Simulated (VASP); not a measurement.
# TaF5 (P6/mmm) in VASP: relaxation of cell and atoms with PBE

Aim: the relaxation of cell and atoms of TaF5 with PBE.

All numbers are computed with VASP 6.6.1; they aren't measurements. Logs are shortened: lines on timing, memory, paths and dates and some standing lists are left out, and cuts for length are marked.

## (1) The cell of the first run

The structure is hexagonal, space group P6/mmm (No. 191). Conventional cell: a = 3.547 Å, b = 3.547 Å, c = 9.494 Å, α = 90.00°, β = 90.00°, γ = 120.00°. Within 2.5 Å of Ta (site symmetry 6/mmm) lie 2 F at 1.85 Å. Within 2.7 Å of F (site symmetry 6/mmm) lie 6 F at 2.05 Å. Within 2.7 Å of F (site symmetry -6m2) lie 6 F at 2.05 Å. F (site symmetry 6mm) has 1 Ta at 1.85 Å within 2.5 Å.

The cell was generated, and may not be a known phase.

## (2) Relaxation of cell and atoms, PBE

The input, INCAR:

```
ALGO = Normal
EDIFF = 1E-7
EDIFFG = -0.01
ENCUT = 600
GGA = PE
GGA_COMPAT = F
IBRION = 2
ISIF = 3
ISMEAR = 0
LASPH = T
LCHARG = F
LREAL = F
LWAVE = F
NELM = 120
NELMIN = 4
NSW = 100
PREC = Accurate
SIGMA = 0.1
```

The input, KPOINTS:

```
k-points
0
Gamma
  12 12 4
```

The input, POSCAR:

```
TaF5
1.0
    3.5474160152      0.0000000000      0.0000000000
   -1.7737080076      3.0721523870      0.0000000000
    0.0000000000      0.0000000000      9.4935079214
Ta F
1 5
Direct
    0.0000000000      0.0000000000      0.0000000000
    0.0000000000      0.0000000000      0.5000000000
    0.3333333333      0.6666666667      0.5000000000
    0.6666666667      0.3333333333      0.5000000000
    0.0000000000      0.0000000000      0.8053244238
    0.0000000000      0.0000000000      0.1946755762
```

Potentials or basis: VASP PAW PBE potentials, release 64 (Ta_pv, F).

Run with:

```
$ cat potpaw_PBE.64/Ta_pv/POTCAR potpaw_PBE.64/F/POTCAR > POTCAR
$ mpirun -np 1 vasp_std > vasp.out
```

OUTCAR:

```text
EDIFF = 1E-7
   EDIFFG = -0.01
   ENCUT = 600
   GGA = PE
   IBRION = 2
   ISIF = 3
   ISMEAR = 0
   LASPH = T
   LREAL = F
   NELM = 120
   NELMIN = 4
   NSW = 100
   PREC = Accurate

 ion  position               nearest neighbor table
   1  0.000  0.000  0.000-   5 1.85   6 1.85
   2  0.000  0.000  0.500-
   3  0.333  0.667  0.500-
   4  0.667  0.333  0.500-
   5  0.000  0.000  0.805-   1 1.85
   6  0.000  0.000  0.195-   1 1.85

  LATTYP: Found a hexagonal cell.
 ALAT       =     3.5474160152
 C/A-ratio  =     2.6761755263

  Lattice vectors:

 A1 = (   3.5474160152,   0.0000000000,   0.0000000000)
 A2 = (  -1.7737080076,   3.0721523870,   0.0000000000)
 A3 = (   0.0000000000,   0.0000000000,   9.4935079214)

Analysis of symmetry for initial positions (statically):
=====================================================================
 Subroutine PRICEL returns:
 Original cell was already a primitive cell.

 Routine SETGRP: Setting up the symmetry group for a
 hexagonal supercell.

 Subroutine GETGRP returns: Found 24 space group operations
 (whereof 24 operations were pure point group operations)
 out of a pool of 24 trial point group operations.

The static configuration has the point symmetry D_6h.

Analysis of symmetry for dynamics (positions and initial velocities):
=====================================================================
 Subroutine PRICEL returns:
 Original cell was already a primitive cell.

 Routine SETGRP: Setting up the symmetry group for a
 hexagonal supercell.

 Subroutine GETGRP returns: Found 24 space group operations
 (whereof 24 operations were pure point group operations)
 out of a pool of 24 trial point group operations.

The dynamic configuration has the point symmetry D_6h.

 Subroutine INISYM returns: Found 24 space group operations
 (whereof 24 operations are pure point group operations),
 and found     1 'primitive' translations

----------------------------------------------------------------------------------------

                                     Primitive cell

  volume of cell :     103.4622

  direct lattice vectors                    reciprocal lattice vectors
     3.547416015  0.000000000  0.000000000     0.281895328  0.162752343  0.000000000
    -1.773708008  3.072152387  0.000000000     0.000000000  0.325504687  0.000000000
     0.000000000  0.000000000  9.493507921     0.000000000  0.000000000  0.105335141

  length of vectors
[... 113 lines left out ...]
  Thomas-Fermi vector in A             =   2.383530
   LORBIT       =      0    0 simple, 1 ext, 2 COOP (PROOUT), +10 PAW based schemes
   GGA     = PE    functional components
   LHFCALC =     F    Hartree Fock is set to
   AEXX    =    0.0000 exact exchange contribution
   IVDW    =     0    specifies the selected vdW correction
   LEPSILON=     F    determine dielectric tensor
   LRPA    =     F    only Hartree local field effects (RPA)
 conjugate gradient relaxation of ions
 non-spin polarized calculation
 Gauss-broadening in eV      SIGMA  =   0.10
  energy-cutoff  :      600.00
  volume of cell :      103.46
 maximum number of plane-waves:      3486
   NGX = 15   NGY = 15   NGZ = 37

--------------------------------------- Ionic step        1  -------------------------------------------

 number of electron      46.0000010 magnetization

 Free energy of the ion-electron system (eV)
  ---------------------------------------------------
  ext. energy  EPLUGINS =         0.00000000
  ---------------------------------------------------
  free energy    TOTEN  =       -24.08966221 eV

  energy without entropy =      -24.07073086  energy(sigma->0) =      -24.08019654

------------------------ aborting loop because EDIFF is reached ----------------------------------------

  FORCE on cell =-STRESS in cart. coord.  units (eV):
  Direction    XX          YY          ZZ          XY          YZ          ZX
  --------------------------------------------------------------------------------------
  -------------------------------------------------------------------------------------
  Total       -0.5354905     -0.5354905      0.9648385      0.0000000     -0.0000000      0.0000000
  in kB       -8.2924099     -8.2924099     14.9411362      0.0000000     -0.0000000      0.0000000
  external PRESSURE =      -0.5478946 kB  Pullay stress =       0.0000000 kB
[... 101 lines left out ...]
  FREE ENERGIE OF THE ION-ELECTRON SYSTEM (eV)
  ---------------------------------------------------
  free  energy   TOTEN  =       -24.0927622187 eV

  energy  without entropy=      -24.0739994364  energy(sigma->0) =      -24.08338083

[... ionic steps 4 to 8 ...]

--------------------------------------- Ionic step        9  -------------------------------------------

 number of electron      46.0000011 magnetization

------------------------ aborting loop because EDIFF is reached ----------------------------------------
[... 75 lines left out ...]
--------------------------------------- Ionic step       11  -------------------------------------------

 number of electron      46.0000009 magnetization

 Free energy of the ion-electron system (eV)
  ---------------------------------------------------
  ext. energy  EPLUGINS =         0.00000000
  ---------------------------------------------------
  free energy    TOTEN  =       -24.09515451 eV

  energy without entropy =      -24.07681335  energy(sigma->0) =      -24.08598393

 E-fermi :  -1.7223     XC(G=0):  -8.4226

 val. band max:       -1.7333083594   @ k =   0.4167   0.1667   0.5000
 cond. band min:      -1.7003067569   @ k =   0.0833   0.0833   0.0000
 fundamental gap:      0.0330016024
 Fermi energy:        -1.7223367849

 k-point     1 :       0.0000    0.0000    0.0000
  band No.  band energies     occupation
      1     -37.9140      2.00000
      2     -37.1596      2.00000
      3     -37.1596      2.00000
      4     -25.6678      2.00000
      5     -25.2335      2.00000
      6     -24.5779      2.00000
[... 709 lines left out ...]
     26       0.1514      0.00000
     27       0.3358      0.00000

 [... further k-points ...]

------------------------ aborting loop because EDIFF is reached ----------------------------------------

  FORCE on cell =-STRESS in cart. coord.  units (eV):
  Direction    XX          YY          ZZ          XY          YZ          ZX
  --------------------------------------------------------------------------------------
  -------------------------------------------------------------------------------------
  Total       -0.0139906     -0.0139906      0.0314391     -0.0000000     -0.0000000      0.0000000
  in kB       -0.2185785     -0.2185785      0.4911802     -0.0000000     -0.0000000      0.0000000
  external PRESSURE =       0.0180077 kB  Pullay stress =       0.0000000 kB
[... 21 lines left out ...]
  FREE ENERGIE OF THE ION-ELECTRON SYSTEM (eV)
  ---------------------------------------------------
  free  energy   TOTEN  =       -24.0951545150 eV

  energy  without entropy=      -24.0768133469  energy(sigma->0) =      -24.08598393

 reached required accuracy - stopping structural energy minimisation
```

OSZICAR:

```text
N       E                     dE             d eps       ncg     rms          rms(c)
DAV:   1     0.442286811290E+03    0.44229E+03   -0.27976E+04  3078   0.180E+03
DAV:   2    -0.182419923471E+01   -0.44411E+03   -0.43192E+03  3956   0.434E+02
DAV:   3    -0.343388622758E+02   -0.32515E+02   -0.31717E+02  3640   0.121E+02
[... 121 lines left out ...]
DAV:   4    -0.240951593351E+02    0.37874E-04   -0.12551E-04  3411   0.798E-02    0.164E-02
DAV:   5    -0.240951564554E+02    0.28797E-05   -0.67932E-06  3264   0.175E-02    0.859E-03
DAV:   6    -0.240951562406E+02    0.21473E-06   -0.82759E-06  3244   0.176E-02    0.148E-02
DAV:   7    -0.240951545944E+02    0.16463E-05   -0.58174E-06  3058   0.132E-02    0.218E-03
DAV:   8    -0.240951545150E+02    0.79419E-07   -0.24662E-07  2645   0.343E-03
  11 F= -.24095155E+02 E0= -.24085984E+02  d E =-.588714E-04
```

Wall time 24 min (1 thread of Oxide Virtual Turin-like, shared host); peak memory 0.33 GiB.

What came out:

| Item | Value |
| --- | --- |
| Free energy | -24.0952 eV |
| Relaxed volume | 17.09 Å³/atom |
| Relaxed cell | a = 3.525 Å, b = 3.525 Å, c = 9.529 Å, α = 90.00°, β = 90.00°, γ = 120.00° |
| Space group after relaxing (to 0.1 Å) | P6/mmm (No. 191) |
| Energy gained by relaxing | 0.9 meV/atom |
| Ionic steps | 11 |
| Pressure after relaxing | 0.0 GPa |
| Largest force after relaxing | 0.006 eV/Å |
| Band gap on the k mesh | zero (bands 23 and 24 overlap by 0.73 eV) |

Forces in eV/Å, atoms in the order of the input:
```
Ta   0.000  0.000  0.000
F    0.000  0.000  0.000
F    0.000  0.000  0.000
F    0.000  0.000  0.000
F    0.000  0.000  0.006
F    0.000  0.000 -0.006
```

Step by step:
| step | energy change (eV) | largest force (eV/Å) | pressure (GPa) | volume (Å³) |
| --- | --- | --- | --- | --- |
| 1 | 0.0000 | 0.2496 | -0.05 | 103.46 |
| 2 | 0.0076 | 0.6582 | -1.50 | 103.37 |
| 3 | -0.0031 | 0.0811 | -0.58 | 103.43 |
| 4 | -0.0053 | 0.0295 | -0.11 | 102.60 |
| 5 | -0.0054 | 0.0163 | 0.01 | 102.39 |
| 6 | -0.0054 | 0.0151 | 0.02 | 102.37 |
| 7 | -0.0054 | 0.0002 | 0.04 | 102.40 |
| 8 | -0.0054 | 0.0076 | 0.05 | 102.41 |
| 9 | -0.0054 | 0.0062 | 0.05 | 102.42 |
| 10 | -0.0055 | 0.0019 | 0.03 | 102.47 |
| 11 | -0.0055 | 0.0064 | 0.00 | 102.55 |

Final structure:
```cif
data_structure
_symmetry_space_group_name_H-M 'P 1'
_symmetry_Int_Tables_number 1
_cell_length_a 3.5252
_cell_length_b 3.5252
_cell_length_c 9.5291
_cell_angle_alpha 90.000
_cell_angle_beta 90.000
_cell_angle_gamma 120.000
_cell_volume 102.55
loop_
_atom_site_label
_atom_site_type_symbol
_atom_site_fract_x
_atom_site_fract_y
_atom_site_fract_z
_atom_site_occupancy
Ta1 Ta 0.00000 0.00000 0.00000 1
F1 F 0.00000 0.00000 0.50000 1
F2 F 0.33333 0.66667 0.50000 1
F3 F 0.66667 0.33333 0.50000 1
F4 F 0.00000 0.00000 0.80526 1
F5 F 0.00000 0.00000 0.19474 1
```

Caveat: spin-orbit coupling is left out, which moves the levels of the heavy elements.

The gap in the log of VASP goes by the Fermi energy; the results here count the filled bands.